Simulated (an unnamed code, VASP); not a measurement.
# Cross-check of GaN between VASP and the unnamed code

One calculation is typed for both programs; each brings its own data sets. How far apart do they land? The cell is taken from a series of runs on this material, whose earlier steps may have relaxed, scaled, displaced or heated it; both programs get it as it stands.

Method: plane waves, with VASP 6.6.1 beside it; r2SCAN, in the unnamed code.

### 1. The structure

The structure is cubic, space group F-43m (No. 216). The conventional cell has a = 4.509 Å, b = 4.509 Å, c = 4.509 Å, α = 90.00°, β = 90.00°, γ = 90.00°. Nearest to Ga lie 4 N at 1.95 Å. Nearest to N lie 4 Ga at 1.95 Å. Farther neighbours and most contacts between anions are not listed. That group holds within 0.01 Å; judged at 0.001 Å it is R3m (No. 160).

Coordinates:

```cif
data_structure
_symmetry_space_group_name_H-M 'P 1'
_symmetry_Int_Tables_number 1
_cell_length_a 3.1862
_cell_length_b 3.1862
_cell_length_c 3.1862
_cell_angle_alpha 60.078
_cell_angle_beta 60.078
_cell_angle_gamma 60.078
_cell_volume 22.91
loop_
_atom_site_label
_atom_site_type_symbol
_atom_site_fract_x
_atom_site_fract_y
_atom_site_fract_z
_atom_site_occupancy
Ga1 Ga 0.00000 0.00000 0.00000 1
N2 N 0.75000 0.75000 0.75000 1
```

### 2. VASP: relaxation of cell and atoms, r2SCAN, pair 1

The relaxed volume is the usual yardstick between codes: in a stiff, nearly cubic crystal its relative difference is about their pressure difference at one cell divided by the bulk modulus.

Lines of VASP's logs that name or quote its potential files are left out.

INCAR reads:

```
SYSTEM = GaN
PREC = Accurate
ENCUT = 660
EDIFF = 1E-07
NELM = 120
ISMEAR = -1
SIGMA = 0.02
LREAL = .FALSE.
ALGO = Normal
METAGGA = R2SCAN
LASPH = .TRUE.
NBANDS = 15
LORBIT = 11
LWAVE = .FALSE.
LCHARG = .FALSE.
ISIF = 3
IBRION = 2
NSW = 80
EDIFFG = -0.005
GGA_COMPAT = .FALSE.
NELMIN = 4
EFERMI = MIDGAP
LMIXTAU = .TRUE.
KPAR = 2
```

POSCAR reads:

```
GaN
1.0
    1.5950000000      0.9208736800      2.6000000000
   -1.5950000000      0.9208736800      2.6000000000
    0.0000000000     -1.8417473600      2.6000000000
Ga N
1 1
Direct
    0.0000000000      0.0000000000      0.0000000000
    0.7500000000      0.7500000000      0.7500000000
```

KPOINTS reads:

```
Automatic mesh
0
Gamma
11 11 11
0 0 0
```

Potentials, in the order of the species: Ga_d and N (PBE family, release 64).

Run with:

```sh
> mpirun -np 2 vasp_std
```

Numbers of over 12 decimals in the logs are rounded to 6 here.

What it wrote:

```text
[banner, memory and clock lines left out]
running    2 mpi-ranks, on    1 nodes
 distrk:  each k-point on    1 cores,    2 groups
 distr:  one band on    1 cores,    1 groups

 POSCAR found type information on POSCAR GaN
 POSCAR found :  2 types and       2 ions
|                                                                             |
|               ----> ADVICE to this user running VASP <----                  |
|                                                                             |
|     You enforced a specific xc type in the INCAR file but a different       |
|     [... a line on the potential file left out ...]
|     I HOPE YOU KNOW WHAT YOU ARE DOING!                                     |
|                                                                             |

 LDA part: xc-table for (None), standard interpolation
 POSCAR, INCAR and KPOINTS ok, starting setup
 FFT: planning ... GRIDC
 FFT: planning ... GRID_SOFT
 FFT: planning ... GRID
 WAVECAR not read
 entering main loop
       N       E                     dE             d eps       ncg     rms          rms(c)
DAV:   1     0.862240253660E+02    0.86224E+02   -0.10977E+04  4843   0.252E+03
DAV:   2    -0.190156265087E+02   -0.10524E+03   -0.98582E+02  4926   0.399E+02
DAV:   3    -0.266992963957E+02   -0.76837E+01   -0.76382E+01  4926   0.915E+01
DAV:   4    -0.268112138400E+02   -0.11192E+00   -0.11187E+00  5558   0.121E+01
DAV:   5    -0.268127096007E+02   -0.14958E-02   -0.14957E-02  5259   0.125E+00    0.717E+00
DAV:   6    -0.215534160989E+02    0.52593E+01   -0.35652E+00  6570   0.456E+01    0.267E+00
DAV:   7    -0.219612755205E+02   -0.40786E+00   -0.67356E-01  5318   0.984E+00    0.179E+00
DAV:   8    -0.217661437592E+02    0.19513E+00   -0.33358E-01  4962   0.713E+00    0.139E+00
DAV:   9    -0.218136529053E+02   -0.47509E-01   -0.17685E-01  4394   0.516E+00    0.672E-01
DAV:  10    -0.218971692580E+02   -0.83516E-01   -0.52766E-02  4422   0.334E+00    0.312E-01
DAV:  11    -0.219038503147E+02   -0.66811E-02   -0.16857E-03  5790   0.493E-01    0.295E-01
DAV:  12    -0.219026771974E+02    0.11731E-02   -0.96300E-05  4513   0.120E-01    0.257E-01
DAV:  13    -0.218979800508E+02    0.46971E-02   -0.31185E-03  5150   0.644E-01    0.208E-01
DAV:  14    -0.218979947193E+02   -0.14668E-04   -0.23131E-04  5220   0.184E-01    0.167E-01
DAV:  15    -0.218980051402E+02   -0.10421E-04   -0.49396E-06  5703   0.214E-02    0.158E-01
DAV:  16    -0.218980458574E+02   -0.40717E-04   -0.31968E-05  4797   0.841E-02    0.262E-02
DAV:  17    -0.218980402718E+02    0.55856E-05   -0.10410E-05  5646   0.827E-02    0.169E-02
DAV:  18    -0.218980451169E+02   -0.48451E-05   -0.26730E-06  5087   0.221E-02    0.100E-02
DAV:  19    -0.218980452570E+02   -0.14016E-06   -0.27071E-06  5125   0.240E-02    0.184E-03
DAV:  20    -0.218980459420E+02   -0.68496E-06   -0.52941E-07  4751   0.830E-03    0.311E-03
DAV:  21    -0.218980463761E+02   -0.43413E-06   -0.10529E-07  3849   0.401E-03    0.266E-03
DAV:  22    -0.218980465605E+02   -0.18437E-06   -0.38736E-08  3051   0.212E-03    0.141E-03
DAV:  23    -0.218980466307E+02   -0.70240E-07   -0.80976E-09  2715   0.135E-03
   1 F= -.21898047E+02 E0= -.21898047E+02  d E =-.218980E+02
[... from here on, the cycles between the ionic steps are left out ...]
   2 F= -.21898082E+02 E0= -.21898082E+02  d E =-.349920E-04
   3 F= -.21898135E+02 E0= -.21898135E+02  d E =-.884671E-04
   4 F= -.21898135E+02 E0= -.21898135E+02  d E =-.882408E-04
   5 F= -.21898135E+02 E0= -.21898135E+02  d E =-.885586E-04
   6 F= -.21898138E+02 E0= -.21898138E+02  d E =-.266567E-05
   7 F= -.21898138E+02 E0= -.21898138E+02  d E =-.308660E-05
   8 F= -.21898138E+02 E0= -.21898138E+02  d E =-.273007E-05
   9 F= -.21898140E+02 E0= -.21898140E+02  d E =-.185318E-05
 trial-energy change:   -0.000002  1 .order    0.000000   -0.000005    0.000005
 step:   0.6620(harm=  0.4510)  dis= 0.00026  next Energy=   -21.898140 (dE=-0.246E-05)
 bond charge predicted
       N       E                     dE             d eps       ncg     rms          rms(c)
DAV:   1    -0.218981408397E+02   -0.10514E-05   -0.76682E-05  4769   0.104E-01    0.513E-03
DAV:   2    -0.218981402236E+02    0.61611E-06   -0.23991E-06  6306   0.331E-02    0.241E-03
DAV:   3    -0.218981398577E+02    0.36590E-06   -0.18658E-07  4299   0.136E-02    0.678E-04
DAV:   4    -0.218981398128E+02    0.44865E-07   -0.86291E-08  3324   0.353E-03
  10 F= -.21898140E+02 E0= -.21898140E+02  d E =-.189344E-05
 curvature:  -0.26 expect dE=-0.755E-07 dE for cont linesearch -0.764E-08
 trial: gam=-0.01487 g(F)=  0.612E-07 g(S)=  0.230E-06 ort =-0.475E-06 (trialstep = 0.857E+00)
 search vector abs. value=  0.307E-06
 reached required accuracy - stopping structural energy minimisation
```

From OUTCAR (step 2):

```text
ion  position               nearest neighbor table
   1  0.000  0.000  0.000-   2 1.95   2 1.95   2 1.95   2 1.95
   2  0.750  0.750  0.750-   1 1.95   1 1.95   1 1.95   1 1.95

  LATTYP: Found a trigonal (rhomboedric) cell.
 ALAT       =     3.1862255624
 COS(alpha) =     0.4988146874

 Subroutine GETGRP returns: Found  6 space group operations
 (whereof  6 operations were pure point group operations)

The static configuration has the point symmetry C_3v.

 Found    146 irreducible k-points:

   k-points           NKPTS =    146   k-points in BZ     NKDIM =    146   number of bands    NBANDS=     15

   dimension x,y,z NGX =    28 NGY =   28 NGZ =   28
   dimension x,y,z NGXF=    56 NGYF=   56 NGZF=   56

   ENCUT  =  660.0 eV  48.51 Ry    6.96 a.u.   6.67  6.67  6.67*2*pi/ulx,y,z

   NELECT =      18.0000    total number of electrons

 k-points in reciprocal lattice and weights: Automatic mesh
   0.00000000  0.00000000  0.00000000       0.001
   0.09090909  0.00000000  0.00000000       0.005
   0.18181818  0.00000000  0.00000000       0.005
   0.27272727  0.00000000  0.00000000       0.005
   0.36363636  0.00000000  0.00000000       0.005
   0.45454545  0.00000000  0.00000000       0.005
   0.09090909  0.09090909  0.00000000       0.005
   0.18181818  0.09090909  0.00000000       0.009
   0.27272727  0.09090909 -0.00000000       0.009
[...]
0.45454545  0.45454545  0.45454545       0.002
  -0.45454545  0.45454545  0.45454545       0.005

 average (electrostatic) potential at core
       1 -68.3086       2 -64.9804

 E-fermi :   6.0811

 k-point     1 :       0.0000    0.0000    0.0000
  band No.  band energies     occupation
    ...
      5      -8.4614      2.00000
      6      -8.4614      2.00000
      7       5.0196      2.00000
      8       5.0203      2.00000
      9       5.0203      2.00000
     10       7.1419      0.00000
     11      16.0253      0.00000
     12      16.0270      0.00000
     13      16.0270      0.00000
     14      23.5793      0.00000
    ...

 k-point     2 :       0.0909    0.0000    0.0000
  band No.  band energies     occupation
    ...
      5      -8.4625      2.00000
      6      -8.4625      2.00000
      7       4.0794      2.00000
      8       4.9285      2.00000
      9       4.9291      2.00000
     10       7.8846      0.00000
     11      15.5995      0.00000
     12      16.1697      0.00000
     13      16.1710      0.00000
     14      23.4573      0.00000
    ...

 k-point     3 :       0.1818    0.0000    0.0000
  band No.  band energies     occupation
    ...
      5      -8.4623      2.00000
      6      -8.4623      2.00000
      7       2.4165      2.00000
      8       4.6963      2.00000
      9       4.6969      2.00000
     10       8.9479      0.00000
     11      14.8625      0.00000
     12      16.4294      0.00000
     13      16.4302      0.00000
     14      22.4652      0.00000
    ...

  Total       -0.0001938     -0.0001938     -0.0030757      0.0000000      0.0000000     -0.0000000
  in kB       -0.0135734     -0.0135734     -0.2153805      0.0000000      0.0000000     -0.0000000
  external PRESSURE =      -0.0808424 kB  Pullay stress =       0.0000000 kB

  energy-cutoff  :      660.00
  volume of cell :       22.88
      direct lattice vectors                 reciprocal lattice vectors
     1.593234135  0.919854157  2.601940502     0.313827070  0.181188143  0.128109514
    -1.593234135  0.919854157  2.601940502    -0.313827070  0.181188143  0.128109514
     0.000000000 -1.839708314  2.601940502     0.000000000 -0.362376286  0.128109514

 POSITION                                       TOTAL-FORCE (eV/Angst)
 -----------------------------------------------------------------------------------
      0.00000      0.00000      7.80576         0.000000      0.000000      0.000796
      0.00000      0.00000      5.85443        -0.000000      0.000000     -0.000796
 -----------------------------------------------------------------------------------
    total drift:                               -0.000000     -0.000000     -0.000421

  FREE ENERGIE OF THE ION-ELECTRON SYSTEM (eV)
  ---------------------------------------------------
  free  energy   TOTEN  =       -21.8981398128 eV

  energy  without entropy=      -21.8981398128  energy(sigma->0) =      -21.89813981

 reached required accuracy - stopping structural energy minimisation

 total charge
# of ion       s       p       d       tot
------------------------------------------
    1        0.757   0.879  10.190  11.825
    2        1.229   2.536   0.000   3.765
--------------------------------------------------
tot          1.986   3.415  10.190  15.590

[... 3 further parts left out ...]
```

CONTCAR:

```
GaN
   1.00000000000000
     1.5932341346247507    0.9198541571481131    2.6019405015273955
    -1.5932341346247507    0.9198541571481131    2.6019405015273955
     0.0000000000000000   -1.8397083142962263    2.6019405015273955
  Ga              N
     1     1
Direct
     0.9999924311330690    0.9999924311330690    0.9999924311330690
     0.7500075688669310    0.7500075688669310    0.7500075688669310
```

The run keeps the 6 symmetry operations of its start, so it cannot find a distortion of lower symmetry.

### 3. The unnamed code: relaxation of cell and atoms, r2SCAN, pair 1

The unnamed code runs on its PAW soft_1 files.

The same cell, functional, mesh and smearing now go to the unnamed code.

input.yaml reads:

```yaml
crystal:
  lattice:
    - [1.595, 0.92087368, 2.6]
    - [-1.595, 0.92087368, 2.6]
    - [0.0, -1.84174736, 2.6]
  atoms:
    - { symbol: Ga, position: [0.0, 0.0, 0.0] }
    - { symbol: "N", position: [0.75, 0.75, 0.75] }
kpoints:
  mp_grid: { grid: [11, 11, 11] }
scf:
  occupations: { method: fermi_dirac, width: 0.02 }
hamiltonian:
  xc: r2scan
  pseudopotentials: { kind: paw, paw: { folder: soft_1 } }
basis:
  ecutwfc: 600
output:
  forces: true
  stress: true
relax:
  f_tol: 0.005
  max_steps: 70
  cell: { stress_tol: 0.02, p_target: 0 }
```

Run with:

```sh
> dft run input.yaml --threads 4 --pin off --max-ram 10240MiB --backend cpu --events-out ev --progress --plain --runs-dir out
```

What it wrote:

```text
Engine: dft, x86_64-unknown-linux-gnu
Pseudopotentials: kind: paw
Pseudopotential: Ga, paw, valence charge 13, recommended cutoff 500 eV (meta_gga), soft_1/Ga.paw
Pseudopotential: N, paw, valence charge 5, recommended cutoff 500 eV (meta_gga), soft_1/N.paw
Functional definition: r2SCAN
  parameter k0 = 0.174
  parameter k1 = 0.065
  parameter a1 = 4.9479
  exchange = r2scan_x(k0 = k0, k1 = k1, a1 = a1)
  correlation = r2scan_c
Crystal: 2 atoms, lattice volume = 22.913 Å³
Basis set: ecut = 600 eV, 749 PW (Γ), exchange–correlation on 108×108×108 points (64 copies of the dense FFT grid, shifted against one another)
Bands: 13, of which v1, the nominal top of the filled ones, is band 9 counted from 1 (8 counted from 0)
Symmetry: 6 space group operations
Space group: R3m (ITA 160), of the structure as read, at distance tolerance 2.8e-5 Å
k-points: 146 of 1331 (time reversal used)
Non-local potential: Ga, projectors of the file, l = 0: 2, l = 1: 2, l = 2: 3, l = 3: 1
Non-local potential: N, projectors of the file, l = 0: 2, l = 1: 2, l = 2: 1
PAW form: soft (Blöchl's): semilocal exchange-correlation on the pseudo side does not see the compensation charge
PAW frozen core: Ga, regenerated for the run's functional (the file was generated under x = pbe(κ = 0.804, μ = 0.219515), c = pbe(β = 0.066725))
PAW frozen core: N, regenerated for the run's functional (the file was generated under x = pbe(κ = 0.804, μ = 0.219515), c = pbe(β = 0.066725))
PAW one-centre angular grid: Ga, 590 points (default); XC on 160 Gauss nodes
PAW one-centre angular grid: N, 302 points (default); XC on 160 Gauss nodes
Initial density: superposition of atomic densities (chi_scale 0.1, normalization cell, long waves kept (reshape's long-wave potential 0.00 eV rms))
Initial wavefunctions: pseudopotential atomic-orbital guess
Functional: x = r2scan, c = r2scan; τ floored in thin density (d = 2e-4 eV/Å³)
SCF iter   1: F=—  HF=-4176.847704 eV  |F-HF|=—  |Δ(HF+E_count)|=         —  Δρ=1.15e-1  dr2=2.44e0  dr2_τ=2.79e-1  ethr=3.10e-3  ⟨swp⟩=4.7  Hψ=9637  notcnv=0
preconditioner: auto → none  [insulator: Δε(μ)=2.690 eV  Ē_g=20.186 eV  σ=0.020 eV  W_gap=1.00  n_scr=8 (ndim 8)  ℏωp=32.9 eV  f_vac=0.000  D(μ)=0.00/eV (n_scr^D=0)  ε∞_Penn≈3.7]
SCF iter   2: F=—  HF=-4176.409759 eV  |F-HF|=—  |Δ(HF+E_count)|=   4.38e-1  Δρ=5.47e-2  dr2=3.31e-1  dr2_τ=9.30e-2  ethr=3.10e-3  ⟨swp⟩=2.4  Hψ=5025  notcnv=0
SCF iter   3: F=—  HF=-4176.381131 eV  |F-HF|=—  |Δ(HF+E_count)|=   2.86e-2  Δρ=2.08e-2  dr2=5.26e-2  dr2_τ=4.87e-3  ethr=1.84e-3  ⟨swp⟩=2.0  Hψ=2904  notcnv=0
SCF iter   4: F=—  HF=-4176.382945 eV  |F-HF|=—  |Δ(HF+E_count)|=   1.81e-3  Δρ=1.34e-2  dr2=1.73e-2  dr2_τ=2.37e-4  ethr=2.92e-4  ⟨swp⟩=2.0  Hψ=3986  notcnv=0
SCF iter   5: F=—  HF=-4176.378159 eV  |F-HF|=—  |Δ(HF+E_count)|=   4.79e-3  Δρ=2.82e-3  dr2=7.19e-4  dr2_τ=1.63e-5  ethr=9.63e-5  ⟨swp⟩=2.0  Hψ=3658  notcnv=0
SCF iter   6: F=—  HF=-4176.378025 eV  |F-HF|=—  |Δ(HF+E_count)|=   1.35e-4  Δρ=4.08e-4  dr2=1.48e-5  dr2_τ=2.50e-7  ethr=4.00e-6  ⟨swp⟩=2.0  Hψ=3666  notcnv=0
SCF iter   7: F=—  HF=-4176.378027 eV  |F-HF|=—  |Δ(HF+E_count)|=   1.98e-6  Δρ=3.36e-5  dr2=1.93e-7  dr2_τ=1.95e-9  ethr=8.24e-8  ⟨swp⟩=2.1  Hψ=2807  notcnv=0
SCF iter   8: F=-4176.378027 eV  HF=-4176.378027 eV  |F-HF|=5.11e-10  |Δ(HF+E_count)|=   3.81e-8  Δρ=3.30e-6  dr2=1.65e-9  dr2_τ=1.86e-11  ethr=5.56e-10  ⟨swp⟩=4.0  Hψ=6405  notcnv=0
SCF 1 converged in 8 iterations: F = -4176.378027 eV  dr2 = 1.65e-9
  greatest PAW one-centre occupation: 0.994 electrons in one spin orbital (limit 2), on the Ga atom at site 0 (counted from 0), in its partial waves of l = 2
relax step   1: F+E_penalty+E_count = -4176.37802685 eV  Δ(F+E_penalty+E_count) = +0.000e0 eV  max|allowed force component| = 1.651e-2 eV/Å  Δτ_max = 0.0000 Å  P = -1.372 GPa  Ω = 22.913 Å³  (8 SCF iters, dr2 threshold 1.00e-7 eV, accepted)
[...]
relax step   2: F+E_penalty+E_count = -4176.37869350 eV  Δ(F+E_penalty+E_count) = -6.667e-4 eV  max|allowed force component| = 1.643e-2 eV/Å  Δτ_max = 0.0007 Å  P = -0.537 GPa  Ω = 22.814 Å³  energy of the carried Pulay correction = +2.416e-5 eV  (5 SCF iters, dr2 threshold 2.00e-7 eV, accepted)
[...]
relax step   3: F+E_penalty+E_count = -4176.37882473 eV  Δ(F+E_penalty+E_count) = -1.312e-4 eV  max|allowed force component| = 3.054e-4 eV/Å  Δτ_max = 0.0006 Å  P = -0.007 GPa  Ω = 22.752 Å³  energy of the carried Pulay correction = +3.923e-5 eV  (4 SCF iters, dr2 threshold 2.00e-7 eV, accepted)
[...]
relax step   4: F+E_penalty+E_count = -4176.37878461 eV  Δ(F+E_penalty+E_count) = +4.012e-5 eV  max|allowed force component| = 3.738e-4 eV/Å  Δτ_max = 0.0000 Å  P = -0.009 GPa  Ω = 22.752 Å³  stress off target by 1.06e-2 GPa  SCF on the basis re-selected at this cell (its energy is not comparable with the rows above)  (5 SCF iters)
basis re-selected at this cell: Δ(F+E_penalty+E_count) = +4.012e-5 eV, ΔP = -0.002 GPa vs the last step (what re-selecting the basis moved, of the pressure what is left beyond the Pulay correction that the steps carried, after the strain that the cell walked since its last selection, with what the two solves' SCF thresholds leave and, on support functions, any second-order correction that the steps lacked; it is no m [...]
SCF converged after 5 iterations
Free energy (F): -4176.378785 eV
Harris-Foulkes:  -4176.378785 eV  (|F-HF|=9.09e-13)
Internal energy: -4176.378785 eV  (E = F + TS)
E sigma→0 (E₀):  -4176.378785 eV
Fermi energy:    10.546254 eV
--- Per-component energies (eV) ---
  E_band       = -15.177204
  E_kinetic    = 240.446792
  E_local      = -1412.554115  (includes V_loc(G=0)·N_el)
  E_nonlocal   = -52.892850
  E_hartree    = 897.331264
  E_xc         = -115.857627
  E_vxc        = -140.033814  (∫ρ·V_xc dr)
  E_paw        = -2141.579720  (= ΣΔE_a)
  E_vpaw       = -452.445590  (= ΣTr[D̂ρ^β])
  E_aug_tail   = 0.000004  (compensation charges beyond the density's cutoff)
  E_vtau       = 7.639842  (kinetic-family band-sum trace: ∫τ·v_τ [+ j·A + Jᵃ·Aᵃ] dr)
  E_ewald      = -1590.589903
  E_core_change = -0.682630  (= ΣΔE_core)
  E_smearing   = -0.000000  (= −TS)
  E_closure    = 0.000000  (closes the sum)
  Σ components = -4176.378785   (vs F -4176.378785, Δ=0.00e0)
--- Forces (eV/Å), atoms counted from 1 ---
  atom   1  Ga    -0.00000000    -0.00000000     0.00037365
  atom   2  N      0.00000000    -0.00000000    -0.00037396
  max |Σ_I F_I| component: 3.17e-7 eV/Å
--- Stress (GPa, compression-positive) ---
       -0.008263      -0.000000      -0.000000
       -0.000000      -0.008263       0.000000
        0.000000       0.000000      -0.010584
  P = ⅓ Tr σ = -0.0090 GPa (-0.090 kbar)
--- Relaxed structure (3 steps of the walk, 3 accepted, 1 SCFs on fresh bases) ---
  F+E_penalty+E_count = -4176.37878461 eV   max|allowed force component| = 3.738e-4 eV/Å   (the final SCF, on the basis selected at the relaxed cell)
  cell:  # Å, volume = 22.7518 Å³
    - [1.590296, 0.918158, 2.596985]
    - [-1.590296, 0.918158, 2.596985]
    - [0, -1.836316, 2.596985]
  atoms:
    - { symbol: Ga, position: [-2.668059036115164e-6, -2.668059036115164e-6, -2.668059036115164e-6] }
    - { symbol: N, position: [0.750003, 0.750003, 0.750003] }
```

Together with a second run for the bands and any earlier pass of the relaxation (not shown), it took 8.8 s on 4 threads of Intel Xeon Platinum 8559C (Emerald Rapids), shared host.

### 4. Side by side

Known differences besides the potentials themselves: VASP keeps PBE cores, the unnamed code makes them for the functional; the cutoff is 600 eV in the unnamed code and 660 eV in VASP; the unnamed code adds a Pulay correction to the stress that steers its cell, VASP none. Total energies have different zeros and are not compared.

Compared:

```csv
quantity,unnamed code,VASP,difference
volume (Å³),22.75,22.88,-0.56 %
"edge a after relaxation, in the typed setting (Å)",3.181,3.187,-0.19 %
```

[end of part 1 of 2]

[Lines on the potential files, build, host, timing and source positions are cut from VASP's logs without a mark.]

[Logs are printed without paths, hosts, clocks, repeated set-up lines and the standing remarks that a program may print on its own settings, such as how far it seeks lower states.]

[Hosts, paths, dates, database ids (printed as entryN), source tags and the programs' standing remarks are cut or masked in the printed files.]

[VASP runs that did not converge can be left out without a line of their own.]
